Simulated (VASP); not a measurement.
# RbMgF3 (001), MgF2 faces, 3 units: relaxation and electronic structure, part 2 of 3

Wanted: how RbMgF3 (001), MgF2 faces, 3 units relaxes, and what it costs to take an electron out.

VASP 6.6.1; PBE; plane waves and PAW (Mg, F, Rb_pv).

So far. Step 2 (Relaxing the slab): The run ended after 23 ionic steps, 0.236 eV below its first step, once the forces on the free atoms met EDIFFG = -0.03.

**3. Potential and states of the slab**

A static run writes the electrostatic potential without exchange and correlation (LVHAR), which is flat in the vacuum and gives the level to count from. The dipole correction cancels the field that unlike faces would set up across the vacuum.

INCAR reads:

```
SYSTEM = Rb3Mg4F11
PREC = Normal
ENCUT = 400
EDIFF = 1E-06
NELM = 120
ISMEAR = 0
SIGMA = 0.05
LREAL = Auto
ALGO = Fast
GGA = PE
NBANDS = 93
LORBIT = 11
LWAVE = .FALSE.
LCHARG = .TRUE.
LASPH = .TRUE.
IDIPOL = 3
LDIPOL = .TRUE.
DIPOL = 0.5 0.5 0.5
LVHAR = .TRUE.
LVACPOTAV = .TRUE.
LELF = .TRUE.
NEDOS = 1500
```

POSCAR reads:

```
Rb3Mg4F11
1.0
    4.0600000000      0.0000000000      0.0000000000
    0.0000000000      4.0600000000      0.0000000000
    0.0000000000      0.0000000000     30.1800000000
Mg F Rb
4 11 3
Direct
    0.5000000000      0.5000000000      0.2942207862
    0.5000000000      0.5000000000      0.4307408357
    0.5000000000      0.5000000000      0.5692591643
    0.5000000000      0.5000000000      0.7057792138
    0.0000000000      0.5000000000      0.2891703468
    0.5000000000      0.0000000000      0.2891703468
    0.5000000000      0.5000000000      0.3613547643
    0.0000000000      0.5000000000      0.4303424379
    0.5000000000      0.0000000000      0.4303424379
    0.5000000000      0.5000000000      0.5000000000
    0.0000000000      0.5000000000      0.5696575621
    0.5000000000      0.0000000000      0.5696575621
    0.5000000000      0.5000000000      0.6386452357
    0.0000000000      0.5000000000      0.7108296532
    0.5000000000      0.0000000000      0.7108296532
    0.0000000000      0.0000000000      0.3590622571
    0.0000000000      0.0000000000      0.5000000000
    0.0000000000      0.0000000000      0.6409377429
```

KPOINTS reads:

```
Automatic mesh
0
Gamma
6 6 1
0 0 0
```

The projector-augmented-wave data sets are Mg, F and Rb_pv (PBE family, release 64).

The run is started by

```sh
> mpirun -np 4 vasp_std
```

The log of the run:

```text
[banner, memory and clock lines left out]
running    4 mpi-ranks, on    1 nodes
 distrk:  each k-point on    4 cores,    1 groups
 distr:  one band on    1 cores,    4 groups

 POSCAR found type information on POSCAR MgF Rb
 POSCAR found :  3 types and      18 ions
 LDA part: xc-table for (Slater+PW92), standard interpolation
|                                                                             |
|           W    W    AA    RRRRR   N    N  II  N    N   GGGG   !!!           |
|           W    W   A  A   R    R  NN   N  II  NN   N  G    G  !!!           |
|           W    W  A    A  R    R  N N  N  II  N N  N  G       !!!           |
|           W WW W  AAAAAA  RRRRR   N  N N  II  N  N N  G  GGG   !            |
|           WW  WW  A    A  R   R   N   NN  II  N   NN  G    G                |
|           W    W  A    A  R    R  N    N  II  N    N   GGGG   !!!           |
|                                                                             |
|     The number of bands has been changed from the values supplied in        |
|     The orbitals not found in the WAVECAR file will be initialized with     |
|     random numbers, which is usually adequate. For correlated               |
|     calculations, however, you should redo the groundstate calculation.     |
|     I found NBANDS = 93. Now, NBANDS = 96.                                  |
|                                                                             |

 POSCAR, INCAR and KPOINTS ok, starting setup
 FFT: planning ... GRIDC
 FFT: planning ... GRID_SOFT
 FFT: planning ... GRID
 WAVECAR not read
 entering main loop
       N       E                     dE             d eps       ncg     rms          rms(c)
DAV:   1     0.812910550434E+03    0.81291E+03   -0.40840E+04  1928   0.770E+02
DAV:   2    -0.185468103781E+02   -0.83146E+03   -0.79829E+03  2320   0.249E+02
DAV:   3    -0.950073585846E+02   -0.76461E+02   -0.75911E+02  2368   0.791E+01
DAV:   4    -0.959387851451E+02   -0.93143E+00   -0.93079E+00  2296   0.968E+00
DAV:   5    -0.959488947684E+02   -0.10110E-01   -0.10109E-01  2528   0.933E-01    0.173E+01
RMM:   6    -0.873300279923E+02    0.86189E+01   -0.22092E+01  2254   0.124E+01    0.777E+00
RMM:   7    -0.871912377702E+02    0.13879E+00   -0.98778E-01  2508   0.245E+00    0.584E+00
RMM:   8    -0.870525502049E+02    0.13869E+00   -0.59867E-01  2441   0.299E+00    0.174E+00
RMM:   9    -0.870072249014E+02    0.45325E-01   -0.10540E-01  2646   0.900E-01    0.358E-01
RMM:  10    -0.869965245305E+02    0.10700E-01   -0.38208E-02  2482   0.492E-01    0.344E-01
RMM:  11    -0.869924683358E+02    0.40562E-02   -0.60459E-03  2537   0.209E-01    0.823E-02
RMM:  12    -0.869925051847E+02   -0.36849E-04   -0.26509E-03  2570   0.126E-01    0.895E-02
RMM:  13    -0.869931976766E+02   -0.69249E-03   -0.25625E-03  2718   0.103E-01    0.561E-02
RMM:  14    -0.869943780271E+02   -0.11804E-02   -0.74460E-04  2723   0.696E-02    0.429E-02
RMM:  15    -0.869948962950E+02   -0.51827E-03   -0.12092E-04  2738   0.236E-02    0.153E-02
RMM:  16    -0.869953514853E+02   -0.45519E-03   -0.62774E-05  2703   0.198E-02    0.118E-02
RMM:  17    -0.869955241821E+02   -0.17270E-03   -0.37949E-05  2707   0.156E-02    0.108E-02
RMM:  18    -0.869955418251E+02   -0.17643E-04   -0.12784E-05  2661   0.956E-03    0.354E-03
RMM:  19    -0.869955987315E+02   -0.56906E-04   -0.25482E-06  2322   0.357E-03    0.986E-04
RMM:  20    -0.869956142844E+02   -0.15553E-04   -0.61944E-07  2212   0.175E-03    0.174E-03
RMM:  21    -0.869956323691E+02   -0.18085E-04   -0.25725E-07  2143   0.143E-03    0.721E-04
RMM:  22    -0.869956366553E+02   -0.42862E-05   -0.83942E-08  2085   0.926E-04    0.297E-04
RMM:  23    -0.869956374209E+02   -0.76566E-06   -0.11033E-09  1614   0.377E-04
|                                                                             |
|           W    W    AA    RRRRR   N    N  II  N    N   GGGG   !!!           |
|           W    W   A  A   R    R  NN   N  II  NN   N  G    G  !!!           |
|           W    W  A    A  R    R  N N  N  II  N N  N  G       !!!           |
|           W WW W  AAAAAA  RRRRR   N  N N  II  N  N N  G  GGG   !            |
|           WW  WW  A    A  R   R   N   NN  II  N   NN  G    G                |
|           W    W  A    A  R    R  N    N  II  N    N   GGGG   !!!           |
|                                                                             |
|     Did not find any points to average over, which means that no vacuum     |
|     field-free region was found. Please increase the size of  your cell     |
|     in the dimension of the dipole correction to obtain accurate            |
|     workfunction values.                                                    |
|                                                                             |

   1 F= -.86995637E+02 E0= -.86995637E+02  d E =-.298832E-12
```

It took 54 s on 4 MPI ranks of Intel Xeon Platinum 8488C (Sapphire Rapids), shared host; peak memory 0.74 GiB; 3.5 min of CPU time.

OUTCAR, selected parts (step 3):

```text
The static configuration has the point symmetry D_4h.

 Found     10 irreducible k-points:

   k-points           NKPTS =     10   k-points in BZ     NKDIM =     10   number of bands    NBANDS=     96

   NELECT =     106.0000    total number of electrons

 E-fermi :  -4.7697

 k-point     1 :       0.0000    0.0000    0.0000
  band No.  band energies     occupation
    ...
     49      -5.7526      2.00000
     50      -5.4736      2.00000
     51      -5.4736      2.00000
     52      -5.4732      2.00000
     53      -5.4732      2.00000
     54       0.9601      0.00000
     55       1.0244      0.00000
     56       1.9063      0.00000
     57       2.4701      0.00000
     58       2.5904      0.00000
    ...

 k-point     2 :       0.1667    0.0000    0.0000
  band No.  band energies     occupation
    ...
     49      -5.7587      2.00000
     50      -5.5813      2.00000
     51      -5.5752      2.00000
     52      -5.5503      2.00000
     53      -5.5500      2.00000
     54       1.3204      0.00000
     55       1.3543      0.00000
     56       2.2949      0.00000
     57       2.7346      0.00000
     58       2.9140      0.00000
    ...

  Total      -13.0008725    -13.0008725    -12.6235138      0.0000000      0.0000000      0.0000000
  in kB      -41.8708502    -41.8708502    -40.6555218      0.0000000      0.0000000      0.0000000
  external PRESSURE =     -41.4657407 kB  Pullay stress =       0.0000000 kB

 POSITION                                       TOTAL-FORCE (eV/Angst)
 -----------------------------------------------------------------------------------
      2.03000      2.03000      8.87958         0.000000     -0.000000      0.009955
      2.03000      2.03000     12.99976        -0.000000      0.000000     -0.008805
      2.03000      2.03000     17.18024         0.000000     -0.000000      0.008805
      2.03000      2.03000     21.30042         0.000000      0.000000     -0.009955
      0.00000      2.03000      8.72716        -0.000000      0.000000      0.019316
      2.03000      0.00000      8.72716         0.000000      0.000000      0.019316
      2.03000      2.03000     10.90569         0.000000     -0.000000     -0.016119
      0.00000      2.03000     12.98773         0.000000     -0.000000     -0.000306
      2.03000      0.00000     12.98773         0.000000      0.000000     -0.000306
      2.03000      2.03000     15.09000        -0.000000      0.000000     -0.000000
      0.00000      2.03000     17.19227        -0.000000     -0.000000      0.000306
      2.03000      0.00000     17.19227        -0.000000      0.000000      0.000306
      2.03000      2.03000     19.27431        -0.000000     -0.000000      0.016119
      0.00000      2.03000     21.45284        -0.000000     -0.000000     -0.019316
      2.03000      0.00000     21.45284        -0.000000      0.000000     -0.019316
      0.00000      0.00000     10.83650        -0.000000      0.000000     -0.024085
      0.00000      0.00000     15.09000        -0.000000      0.000000     -0.000000
      0.00000      0.00000     19.34350        -0.000000     -0.000000      0.024085
 -----------------------------------------------------------------------------------
    total drift:                               -0.000000     -0.000000     -0.000000

  FREE ENERGIE OF THE ION-ELECTRON SYSTEM (eV)
  ---------------------------------------------------
  free  energy   TOTEN  =       -86.9956374209 eV

  energy  without entropy=      -86.9956374209  energy(sigma->0) =      -86.99563742

 vacuum level on the upper side and lower side of the slab         2.491         2.491

[... 8 parts as in an earlier step ...]

[... 6 further parts left out ...]
```

This step gave:

| Property | Result |
| --- | --- |
| electronic cycles | 23 |
| Fermi energy | -4.770 eV |
| vacuum levels | 2.501, 2.501 eV |
| ionisation potentials of the upper and lower face | 7.506, 7.506 eV |
| electron affinities of the upper and lower face | 1.541, 1.541 eV |
| gap on the k-mesh | 5.965 eV |
| least direct gap on the k-mesh | 6.433 eV |

The density of states has structure finer than the step of the table below, so its rows give means over 1 eV, whole bins alone (the curve runs from -12.0 to 13.9 eV). Peaks (eV: height): total -6.8: 50.0, -2.2: 27.9, -1.2: 39.1, -0.8: 44.7; Mg s 8.8: 0.512, 9.7: 0.965, 12.9: 0.451, 13.7: 0.986; Mg p -2.3: 0.62, 10.2: 0.381, 10.4: 0.343, 10.7: 0.372; F s 9.7: 0.696, 10.2: 0.471, 10.4: 0.504, 10.7: 0.355; F p -2.2: 19.6, -1.2: 29.5, -0.8: 34.9.

Means over bins of 0.109 eV. Density of states against energy, zero at the valence-band top; means over each step; 7 of 8 lines; values in states/eV/cell:

| energy (eV) | total | Mg s | Mg p | F s | F p | Rb s | Rb p |
| --- | --- | --- | --- | --- | --- | --- | --- |
| -8 | 9.1e-5 | 0 | 0 | 0 | 0 | 0 | 8.2e-5 |
| -7 | 18.0 | 0.00111 | 0.00382 | 0.0578 | 0.325 | 0.00148 | 17.0 |
| -6 | 2.3e-4 | 0 | 0 | 0 | 0 | 0 | 2.3e-4 |
| -5 | 0 | 0 | 0 | 0 | 0 | 0 | 0 |
| -4 | 1.87 | 0.125 | 0.0148 | 0.00518 | 1.15 | 3.2e-4 | 1.7e-4 |
| -3 | 7.66 | 0.230 | 0.161 | 0.0148 | 5.05 | 0.00615 | 0.0761 |
| -2 | 21.9 | 0.0438 | 0.262 | 0.0199 | 15.6 | 0.145 | 0.498 |
| -1 | 31.6 | 0.00967 | 0.0309 | 0.0141 | 24.0 | 0.0228 | 0.498 |
| 0 | 2.86 | 2.4e-4 | 0.00167 | 0.00137 | 2.29 | 5.4e-4 | 0.0138 |
| 1 | 0 | 0 | 0 | 0 | 0 | 0 | 0 |
| 2 | 0 | 0 | 0 | 0 | 0 | 0 | 0 |
| 3 | 0 | 0 | 0 | 0 | 0 | 0 | 0 |
| 4 | 0 | 0 | 0 | 0 | 0 | 0 | 0 |
| 5 | 0 | 0 | 0 | 0 | 0 | 0 | 0 |
| 6 | 0.550 | 0.0475 | 0.00412 | 0.0298 | 0.0170 | 0.0299 | 0.00587 |
| 7 | 1.93 | 0.132 | 0.0250 | 0.0808 | 0.105 | 0.0905 | 0.0334 |
| 8 | 3.00 | 0.176 | 0.0408 | 0.106 | 0.166 | 0.178 | 0.0804 |
| 9 | 5.64 | 0.254 | 0.0897 | 0.203 | 0.314 | 0.323 | 0.241 |
| 10 | 12.6 | 0.329 | 0.227 | 0.392 | 0.784 | 0.429 | 0.630 |
| 11 | 10.9 | 0.0786 | 0.228 | 0.185 | 0.714 | 0.216 | 0.539 |
| 12 | 17.2 | 0.136 | 0.227 | 0.0763 | 1.35 | 0.489 | 0.652 |
| 13 | 10.1 | 0.422 | 0.0976 | 0.0377 | 0.644 | 1.04 | 0.513 |

The planar average of the electrostatic potential oscillates, so the rows of the table below give means over windows of 1 Å about each position, cut where the curve ends. Its maxima inside the range that stand out by 2 % of the span (Å: eV): 10.2: 5.03, 11.7: 5.20, 14.4: 5.24, 15.8: 5.24, 18.5: 5.20, 20.0: 5.03. Its minima: 8.8: -4.44, 10.9: 2.22, 13.0: -5.08, 15.1: 2.30, 17.2: -5.08, 19.3: 2.22, 21.4: -4.44.

Zero at the Fermi level. The planar average of the electrostatic potential by height; means over each step:

| height (Å) | planar average of the electrostatic potential (eV) |
| --- | --- |
| 0 | 7.27 |
| 1 | 7.27 |
| 2 | 7.27 |
| 3 | 7.27 |
| 4 | 7.27 |
| 5 | 7.27 |
| 6 | 7.27 |
| 7 | 7.17 |
| 8 | 4.14 |
| 9 | -1.62 |
| 10 | 4.40 |
| 11 | 3.13 |
| 12 | 4.16 |
| 13 | -2.85 |
| 14 | 4.17 |
| 15 | 3.21 |
| 16 | 4.60 |
| 17 | -2.33 |
| 18 | 3.10 |
| 19 | 3.47 |
| 20 | 4.36 |
| 21 | -0.384 |
| 22 | 2.31 |
| 23 | 7.09 |
| 24 | 7.26 |
| 25 | 7.27 |
| 26 | 7.27 |
| 27 | 7.27 |
| 28 | 7.27 |
| 29 | 7.27 |
| 30 | 7.27 |

Density of states in the PAW spheres, an atom over height of the layer and energy from the Fermi level.

Values in states/eV, 22 rows by 10 columns, each cell a mean:
```
0.0 0.0 0.0 0.0 0.0 0.0 0.0 0.0 0.0 0.0
0.0 0.0 0.0 0.0 0.0 0.0 0.0 0.0 0.0 0.0
0.7 0.0 0.0 0.0 0.0 0.0 0.0 0.0 0.0 0.7
2.4 0.0 0.1 0.5 0.4 0.2 0.4 0.3 0.0 2.4
2.8 0.0 0.2 1.3 1.6 1.7 1.6 0.8 0.0 2.8
1.8 0.1 0.3 3.0 1.7 1.4 1.7 1.7 0.1 1.8
0.8 0.1 0.3 2.0 1.2 1.0 1.2 1.1 0.1 0.8
1.4 0.2 0.2 2.0 1.1 0.7 1.1 1.1 0.2 1.4
0.6 0.1 0.1 0.7 0.7 0.5 0.7 0.4 0.1 0.6
0.3 0.1 0.0 0.7 0.4 0.2 0.4 0.4 0.1 0.3
0.3 0.1 0.0 0.6 0.3 0.2 0.3 0.3 0.1 0.3
0.1 0.0 0.0 0.3 0.3 0.1 0.3 0.2 0.0 0.1
0.0 0.0 0.0 0.1 0.1 0.0 0.1 0.0 0.0 0.0
0.0 0.0 0.0 0.0 0.0 0.0 0.0 0.0 0.0 0.0
0.0 0.0 0.0 0.0 0.0 0.0 0.0 0.0 0.0 0.0
0.0 0.0 0.0 0.0 0.0 0.0 0.0 0.0 0.0 0.0
0.0 0.0 0.0 0.0 0.0 0.0 0.0 0.0 0.0 0.0
0.0 0.0 0.0 0.0 0.0 0.0 0.0 0.0 0.0 0.0
0.0 0.0 0.2 0.0 0.0 0.1 0.0 0.1 0.0 0.0
0.0 0.0 9.3 0.1 0.0 4.5 0.0 4.7 0.0 0.0
0.0 0.0 4.7 0.1 0.0 2.5 0.0 2.4 0.0 0.0
0.0 0.0 0.0 0.0 0.0 0.0 0.0 0.0 0.0 0.0
```
Columns: height of the layer (Å) from 8.7 to 21.5 (not evenly spaced); rows upwards: energy from the Fermi level (eV) from -7.9 to 0.5.

ELF in the ca plane at fractional y = 0.500, with atoms of Mg and F within 0.2 Å of it. It is the smooth field of the valence electrons, not physical close to the nuclei.

Values in units of 1e-1, 6 rows by 16 columns, each cell a mean:
```
1.4 7.4 6.1 0.5 0.6 6.6 7.1 1.0 0.4 4.9 7.7 4.6 0.7 0.0 0.0 0.0
2.6 3.4 2.1 4.2 3.7 2.4 3.0 3.1 4.7 1.7 4.9 3.0 0.0 0.0 0.0 0.0
6.6 0.4 1.8 7.3 7.1 1.3 0.8 6.9 7.3 2.5 1.2 2.0 0.0 0.0 0.0 0.0
5.7 0.6 1.3 7.2 6.8 1.0 0.7 6.3 7.4 1.9 1.6 2.0 0.1 0.0 0.0 0.0
1.5 5.2 3.3 2.4 2.2 3.9 4.6 1.7 2.9 2.5 6.2 3.3 0.3 0.0 0.0 0.0
1.8 7.3 6.6 0.4 0.7 7.0 7.2 1.3 0.2 5.5 7.3 5.1 0.6 0.0 0.0 0.0
```
Columns run along c (16.0 Å, from fractional 0.37 to 0.90 of the cell), rows up along a (4.1 Å). Atoms in or near the plane, at fractional coordinates: Mg at (0.43, 0.50), Mg at (0.57, 0.50), Mg at (0.71, 0.50), F at (0.43, 0.00), F at (0.50, 0.50), F at (0.57, 0.00), F at (0.64, 0.50), F at (0.71, 0.00).

Valence density in the ca plane at fractional y = 0.500, with atoms of Mg and F within 0.2 Å of it. It is the smooth field of the valence electrons, not physical close to the nuclei.

Values in units of 1e0 e/Å³, 6 rows by 16 columns, each cell a mean:
```
0.1 3.1 1.4 0.0 0.0 1.7 2.8 0.1 0.0 0.8 3.6 0.1 0.0 0.2 3.9 0.4
0.0 0.2 0.1 0.3 0.3 0.2 0.2 0.2 0.4 0.1 0.2 0.1 0.4 0.1 0.2 0.1
0.0 0.0 0.1 3.4 3.7 0.1 0.0 1.9 5.2 0.1 0.0 0.8 6.1 0.3 0.0 0.0
0.0 0.0 0.1 2.2 2.4 0.1 0.0 1.2 3.3 0.1 0.0 0.6 3.9 0.2 0.0 0.0
0.0 0.4 0.3 0.1 0.1 0.3 0.4 0.1 0.2 0.2 0.5 0.1 0.2 0.1 0.5 0.1
0.1 4.9 2.1 0.0 0.0 2.7 4.4 0.1 0.0 1.2 5.8 0.2 0.0 0.3 6.2 0.6
```
Columns run along c (16.0 Å, from fractional 0.23 to 0.77 of the cell), rows up along a (4.1 Å). Atoms in or near the plane, at fractional coordinates: Mg at (0.29, 0.50), Mg at (0.43, 0.50), Mg at (0.57, 0.50), Mg at (0.71, 0.50), F at (0.29, 0.00), F at (0.36, 0.50), F at (0.43, 0.00), F at (0.50, 0.50), F at (0.57, 0.00), F at (0.64, 0.50), F at (0.71, 0.00).

Electrostatic potential energy in the ca plane at fractional y = 0.500, with atoms of Mg and F within 0.2 Å of it. With pseudopotentials it is smooth inside the atoms' cores, unlike the true potential.

Ten even steps from '0' (-56 eV) to '9' (3 eV), each cell a mean:
```
99999999961179999999930399999999611799999999
99999999997799999999987899999999977999999999
99999999998889999999988899999999888899999999
99999999876678997799866689987998766789878987
99999999865557851178755578721598655688403886
99999999865457840068754568700387545688201786
99999999875567974489765679854798655689635887
99999999987788999999877789999999877899999998
99999999998899999999998899999999988999999999
99999999984489999999963699999999844899999999
99999999950069999999820189999999500599999999
```
Columns run along c (16.0 Å, from fractional 0.17 to 0.70 of the cell; values clipped at the 3rd and 97th percentile), rows up along a (4.1 Å). Atoms in or near the plane, at fractional coordinates: Mg at (0.29, 0.50), Mg at (0.43, 0.50), Mg at (0.57, 0.50), F at (0.29, 0.00), F at (0.36, 0.50), F at (0.43, 0.00), F at (0.50, 0.50), F at (0.57, 0.00), F at (0.64, 0.50).

The map of layer states is cut here 0.5 eV above the Fermi level, so it leaves out the states above that.

The vacuum level lies 7.51 eV above the highest filled level at the upper face; both faces agree, as the slab has next to no dipole.

The program found no field-free point at its default tolerance, and its printed vacuum level lies off the flat part of the planar average, by -0.01 eV at the upper face; the levels here are read from the flat part.

(Part 2 of 3 ends here.)

[Lines on the potential files, build, host, timing and source positions are cut from VASP's logs without a mark.]

[Logs are printed without paths, hosts, clocks, repeated set-up lines and the standing remarks that a program may print on its own settings, such as how far it seeks lower states.]

[Hosts, paths, dates, database ids (printed as entryN), source tags and the programs' standing remarks are cut or masked in the printed files.]

[In band tables of VASP the shares of atoms and orbitals are scaled to a sum of 1 inside the atoms' spheres.]

[Runs that stopped without an error message from VASP are left out.]
